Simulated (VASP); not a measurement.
# CaCl4 (I4/mmm) in VASP: further runs

CaCl4 is run at these levels: LDA; tasks: single point, relaxation of cell and atoms.

All numbers are computed with VASP 6.6.1; they aren't measurements. Logs are shortened: lines on timing, memory, paths and dates and some standing lists are left out, and cuts for length are marked.

**1. The cell of the first run**

It takes space group I4/mmm (No. 139, tetragonal). The conventional cell has a = 5.310 Å, b = 5.310 Å, c = 8.328 Å, α = 90.00°, β = 90.00°, γ = 90.00°. Within 3.5 Å of Ca (site symmetry 4/mmm) lie 6 Cl at 2.65 to 2.66 Å. Cl (site symmetry 4mm) has 1 Ca at 2.66 Å and 5 Cl at 3.01 to 3.05 Å within 3.5 Å. Cl (site symmetry mmm) has 2 Ca at 2.65 Å and 4 Cl at 3.05 Å within 3.5 Å.

**2. Single point, LDA**

INCAR reads:

```
  PREC = Accurate
  ENCUT = 520
  EDIFF = 1E-7
  ISMEAR = 0
  SIGMA = 0.1
  LREAL = False
  LASPH = True
  NELM = 60
  ALGO = Normal
  ISIF = 2
  LWAVE = False
  LCHARG = False
  NBANDS = 27
```

KPOINTS reads:

```
regular mesh
0
Gamma
  6 6 6
```

POSCAR reads:

```
CaCl4
1.0
   -2.6548907090      2.6548907090      4.1639842603
    2.6548907090     -2.6548907090      4.1639842603
    2.6548907090      2.6548907090     -4.1639842603
Ca Cl
1 4
Direct
    0.0000000000      0.0000000000      0.0000000000
    0.3191409469      0.3191409469      0.0000000000
    0.6808590531      0.6808590531      0.0000000000
    0.5000000000      0.0000000000      0.5000000000
    0.0000000000      0.5000000000      0.5000000000
```

Potentials or basis: VASP PAW LDA potentials, release 64 (Ca_sv, Cl).

Launch:

```
$ cat potpaw_LDA.64/Ca_sv/POTCAR potpaw_LDA.64/Cl/POTCAR > POTCAR
$ mpirun -np 1 vasp_std > vasp.out
```

OUTCAR:

```text
PREC = Accurate
   ENCUT = 520
   EDIFF = 1E-7
   ISMEAR = 0
   LREAL = False
   LASPH = True
   NELM = 60
   ISIF = 2

 ion  position               nearest neighbor table
   1  0.000  0.000  0.000-   4 2.65   5 2.65   5 2.65   4 2.65   2 2.66   3 2.66
   2  0.319  0.319  0.000-   1 2.66
   3  0.681  0.681  0.000-   1 2.66
   4  0.500  0.000  0.500-   1 2.65   1 2.65
   5  0.000  0.500  0.500-   1 2.65   1 2.65

  LATTYP: Found a body centered tetragonal cell.
 ALAT       =     5.3097814180
 C/A-ratio  =     1.5684202164

  Lattice vectors:

 A1 = (  -2.6548907090,   2.6548907090,   4.1639842603)
 A2 = (   2.6548907090,  -2.6548907090,   4.1639842603)
 A3 = (   2.6548907090,   2.6548907090,  -4.1639842603)

Analysis of symmetry for initial positions (statically):
=====================================================================
 Subroutine PRICEL returns:
 Original cell was already a primitive cell.

 Routine SETGRP: Setting up the symmetry group for a
 body centered tetragonal supercell.

 Subroutine GETGRP returns: Found 16 space group operations
 (whereof 16 operations were pure point group operations)
 out of a pool of 16 trial point group operations.

The static configuration has the point symmetry D_4h.

Analysis of symmetry for dynamics (positions and initial velocities):
=====================================================================
 Subroutine PRICEL returns:
 Original cell was already a primitive cell.

 Routine SETGRP: Setting up the symmetry group for a
 body centered tetragonal supercell.

 Subroutine GETGRP returns: Found 16 space group operations
 (whereof 16 operations were pure point group operations)
 out of a pool of 16 trial point group operations.

The dynamic configuration has the point symmetry D_4h.

 Subroutine INISYM returns: Found 16 space group operations
 (whereof 16 operations are pure point group operations),
 and found     1 'primitive' translations

----------------------------------------------------------------------------------------

                                     Primitive cell

  volume of cell :     117.3985

  direct lattice vectors                    reciprocal lattice vectors
    -2.654890709  2.654890709  4.163984260     0.000000000  0.188331670  0.120077303
     2.654890709 -2.654890709  4.163984260     0.188331670  0.000000000  0.120077303
     2.654890709  2.654890709 -4.163984260     0.188331670  0.188331670  0.000000000

  length of vectors
[... 86 lines left out ...]
   ENCUT  =  520.0 eV  38.22 Ry    6.18 a.u.  10.42 10.42 10.42*2*pi/ulx,y,z
   NELM   =     60;   NELMIN=  2; NELMDL= -5     # of ELM steps
   EDIFF  = 0.1E-06   stopping-criterion for ELM
   LREAL  =      F    real-space projection
   EDIFFG = 0.1E-05   stopping-criterion for IOM
   NSW    =      0    number of steps for IOM
   IBRION =     -1    ionic relax: 0-MD 1-quasi-New 2-CG
   NFREE  =      0    steps in history (QN), initial steepest desc. (CG)
   ISIF   =      2    stress and relaxation
   ISYM   =      2    0-nonsym 1-usesym 2-fastsym
   POTIM  = 0.5000    time-step for ionic-motion
   TEBEG  =    0.0;   TEEND  =   0.0 temperature during run
   PSTRESS=    0.0 pullay stress
   NELECT =      38.0000    total number of electrons
   NUPDOWN=      -1.0000    fix difference up-down
   EMIN   =  10.00;   EMAX   =-10.00  energy-range for DOS
   EFERMI =   0.00;   METHOD = LEGACY
   ISMEAR =     0;   SIGMA  =   0.10  broadening in eV -4-tet -1-fermi 0-gaus
   EFERMI_NEDOS =   21; number of points for ismear=-14 and -15
   IALGO  =     38    algorithm
   IMIX   =      4    mixing-type and parameters
     AMIX     =   0.40;   BMIX     =  1.00
     AMIX_MAG =   1.60;   BMIX_MAG =  1.00
  volume/ion in A,a.u.               =      23.48       158.45
  Fermi-wavevector in a.u.,A,eV,Ry     =   1.124040  2.124128 17.190509  1.263467
  Thomas-Fermi vector in A             =   2.260710
   LORBIT       =      0    0 simple, 1 ext, 2 COOP (PROOUT), +10 PAW based schemes
   GGA     = CA    functional components
   LHFCALC =     F    Hartree Fock is set to
   AEXX    =    0.0000 exact exchange contribution
   IVDW    =     0    specifies the selected vdW correction
   LEPSILON=     F    determine dielectric tensor
   LRPA    =     F    only Hartree local field effects (RPA)
 non-spin polarized calculation
 Gauss-broadening in eV      SIGMA  =   0.10
  energy-cutoff  :      520.00
  volume of cell :      117.40
 maximum number of plane-waves:      3182
 NGX is ok and might be reduce to    42
   NGX = 21   NGY = 21   NGZ = 21

 number of electron      38.0000002 magnetization

 Free energy of the ion-electron system (eV)
  ---------------------------------------------------
  ext. energy  EPLUGINS =         0.00000000
  ---------------------------------------------------
  free energy    TOTEN  =       -16.43230995 eV

  energy without entropy =      -16.38456950  energy(sigma->0) =      -16.40843972

 E-fermi :   0.9284     XC(G=0):  -9.4328

 val. band max:        0.9267437188   @ k =  -0.1667   0.1667   0.0000
 cond. band min:       0.9471154340   @ k =  -0.3333   0.5000   0.3333
 fundamental gap:      0.0203717152
 Fermi energy:         0.9284493583

 k-point     1 :       0.0000    0.0000    0.0000
  band No.  band energies     occupation
      1     -37.1559      2.00000
      2     -18.5659      2.00000
      3     -18.5659      2.00000
      4     -18.5231      2.00000
      5     -13.5051      2.00000
      6     -12.5902      2.00000
[... 709 lines left out ...]
     26       9.0218      0.00000
     27      10.4481      0.00000

 [... further k-points ...]
[... 5 lines left out ...]
  --------------------------------------------------------------------------------------
  -------------------------------------------------------------------------------------
  Total        0.1828021      0.1828021      0.1140333      0.0000000      0.0000000      0.0000000
  in kB        2.4947642      2.4947642      1.5562521      0.0000000      0.0000000      0.0000000
  external PRESSURE =       2.1819268 kB  Pullay stress =       0.0000000 kB

 VOLUME and BASIS-vectors are now :
 -----------------------------------------------------------------------------
  energy-cutoff  :      520.00
  volume of cell :      117.40
      direct lattice vectors                 reciprocal lattice vectors
    -2.654890709  2.654890709  4.163984260     0.000000000  0.188331670  0.120077303
     2.654890709 -2.654890709  4.163984260     0.188331670  0.000000000  0.120077303
     2.654890709  2.654890709 -4.163984260     0.188331670  0.188331670  0.000000000

 POSITION                                       TOTAL-FORCE (eV/Angst)
 -----------------------------------------------------------------------------------
      0.00000      0.00000      0.00000         0.000000      0.000000     -0.000000
      0.00000      0.00000      2.65780        -0.000000     -0.000000      0.022611
      0.00000      0.00000      5.67017         0.000000      0.000000     -0.022611
      0.00000      2.65489      0.00000         0.000000      0.000000      0.000000
      2.65489      0.00000      0.00000         0.000000      0.000000     -0.000000
 -----------------------------------------------------------------------------------
    total drift:                                0.000000      0.000000     -0.000000

  FREE ENERGIE OF THE ION-ELECTRON SYSTEM (eV)
  ---------------------------------------------------
  free  energy   TOTEN  =       -16.4323099486 eV

  energy  without entropy=      -16.3845695008  energy(sigma->0) =      -16.40843972
```

Wall time 59 s (1 thread of AMD EPYC 9R45 (Zen 5), shared host); peak memory 0.22 GiB.

Results:

```yaml
Free_energy: -16.4323 eV
Pressure: 0.2 GPa
Largest_force: 0.023 eV/Å
Band_gap_on_the_k_mesh: zero (band 19 reaches 1.29 eV, above the bottom of band 20 at 0.75 eV)
```

Forces in eV/Å, atoms in the order of the input:
```
Ca   0.000  0.000  0.000
Cl   0.000  0.000  0.023
Cl   0.000  0.000 -0.023
Cl   0.000  0.000  0.000
Cl   0.000  0.000  0.000
```

[end of part 1 of 2]
